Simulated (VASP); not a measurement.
All values below come from PBE GGA, VASP's PBE PAW potentials (set 64) (plane waves; VASP).

VASP input:

File KPOINTS:
```
kpoints
0
gamma
9 9 9
```

### INCAR
```
SYSTEM = TaN
PREC = Accurate; ENCUT = 460; LREAL = .FALSE.
LASPH = .TRUE.
EDIFF = 1E-6; NELM = 100; ALGO = Normal
LMAXMIX = 6
ISMEAR = 0; SIGMA = 0.1
GGA = PE
ISIF = 2
LWAVE = .FALSE.; LCHARG = .FALSE.
```

### POSCAR
```
TaN
1
    0.0000000000     2.2345440000     2.2345440000
    2.2345440000     0.0000000000     2.2345440000
    2.2345440000     2.2345440000     0.0000000000
Ta N
1 1
Direct
  0.5000000000   0.5000000000   0.5000000000
  0.0000000000   0.0000000000   0.0000000000
```

POTCAR, in this order: Ta_pv N (PBE.64 set). Program: vasp_std.

Output

**OUTCAR**
```
 ion  position               nearest neighbor table
   1  0.500  0.500  0.500-   2 2.23   2 2.23   2 2.23   2 2.23   2 2.23   2 2.23
   2  0.000  0.000  0.000-   1 2.23   1 2.23   1 2.23   1 2.23   1 2.23   1 2.23
  LATTYP: Found a face centered cubic cell.
 ALAT       =     4.4690880000
 Subroutine PRICEL returns:
 Original cell was already a primitive cell.
 Subroutine GETGRP returns: Found 48 space group operations
The static configuration has the point symmetry O_h .
The dynamic configuration has the point symmetry O_h .
 Subroutine INISYM returns: Found 48 space group operations
 Subroutine IBZKPT returns following result:
 Found     35 irreducible k-points:

 Following reciprocal coordinates:
            Coordinates               Weight
  0.000000  0.000000  0.000000      1.000000
  0.111111  0.000000  0.000000      8.000000
  0.222222  0.000000  0.000000      8.000000
  0.333333  0.000000  0.000000      8.000000
  0.444444  0.000000  0.000000      8.000000
  0.111111  0.111111  0.000000      6.000000
  0.222222  0.111111  0.000000     24.000000
  0.333333  0.111111  0.000000     24.000000
  0.444444  0.111111  0.000000     24.000000
...
```

File OSZICAR:
```
       N       E                     dE             d eps       ncg     rms          rms(c)
DAV:   1     0.833278812580E+02    0.83328E+02   -0.85876E+03   840   0.128E+03
DAV:   2    -0.211206703218E+02   -0.10445E+03   -0.98421E+02   980   0.316E+02
DAV:   3    -0.247942678391E+02   -0.36736E+01   -0.35960E+01  1056   0.535E+01
DAV:   4    -0.248440710668E+02   -0.49803E-01   -0.49622E-01   964   0.554E+00
DAV:   5    -0.248447483650E+02   -0.67730E-03   -0.67713E-03  1048   0.533E-01    0.224E+01
DAV:   6    -0.219512882249E+02    0.28935E+01   -0.12872E+01   972   0.322E+01    0.941E+00
DAV:   7    -0.218440837908E+02    0.10720E+00   -0.53302E-01   920   0.657E+00    0.636E+00
DAV:   8    -0.218155982896E+02    0.28486E-01   -0.16103E-01  1016   0.382E+00    0.106E+00
DAV:   9    -0.218102398180E+02    0.53585E-02   -0.26041E-02   940   0.128E+00    0.324E-01
DAV:  10    -0.218100947258E+02    0.14509E-03   -0.20772E-03   980   0.463E-01    0.799E-02
DAV:  11    -0.218100224639E+02    0.72262E-04   -0.22510E-04   956   0.133E-01    0.143E-02
DAV:  12    -0.218100231093E+02   -0.64543E-06   -0.87816E-06   936   0.290E-02
   1 F= -.21810023E+02 E0= -.21807316E+02  d E =-.541398E-02
```

File OUTCAR:
```
------------------------ aborting loop because EDIFF is reached ----------------------------------------
  FORCE on cell =-STRESS in cart. coord.  units (eV):
  Direction    XX          YY          ZZ          XY          YZ          ZX
  --------------------------------------------------------------------------------------
  Total       -1.4812580     -1.4812580     -1.4812580      0.0000000      0.0000000      0.0000000
  in kB     -106.3517280   -106.3517280   -106.3517280      0.0000000      0.0000000      0.0000000
  external PRESSURE =    -106.3517280 kB  Pullay stress =       0.0000000 kB
  volume of cell :       22.31
      direct lattice vectors                 reciprocal lattice vectors
     0.000000000  2.234544000  2.234544000    -0.223759299  0.223759299  0.223759299
     2.234544000  0.000000000  2.234544000     0.223759299 -0.223759299  0.223759299
     2.234544000  2.234544000  0.000000000     0.223759299  0.223759299 -0.223759299
 POSITION                                       TOTAL-FORCE (eV/Angst)
 -----------------------------------------------------------------------------------
      2.23454      2.23454      2.23454         0.000000      0.000000      0.000000
      0.00000      0.00000      0.00000        -0.000000     -0.000000      0.000000
 -----------------------------------------------------------------------------------
    total drift:                                0.000000     -0.000000     -0.000000
  FREE ENERGIE OF THE ION-ELECTRON SYSTEM (eV)
  ---------------------------------------------------
  free  energy   TOTEN  =       -21.8100231093 eV

  energy  without entropy=      -21.8046091248  energy(sigma->0) =      -21.80731612
```
(Selected blocks of OUTCAR.)

The large negative pressure comes mainly from the cell, which is stretched past its PBE equilibrium volume. At a finite cut-off the stress also carries a Pulay error, which pulls relaxed volumes low.

The structure is rocksalt TaN from a computed database's entry, with the cell scaled; how it stands against other phases isn't given here. The cell was not relaxed at this level. The run is one of a series of settings (ENCUT = 460 against the base run), some of them coarse on purpose.
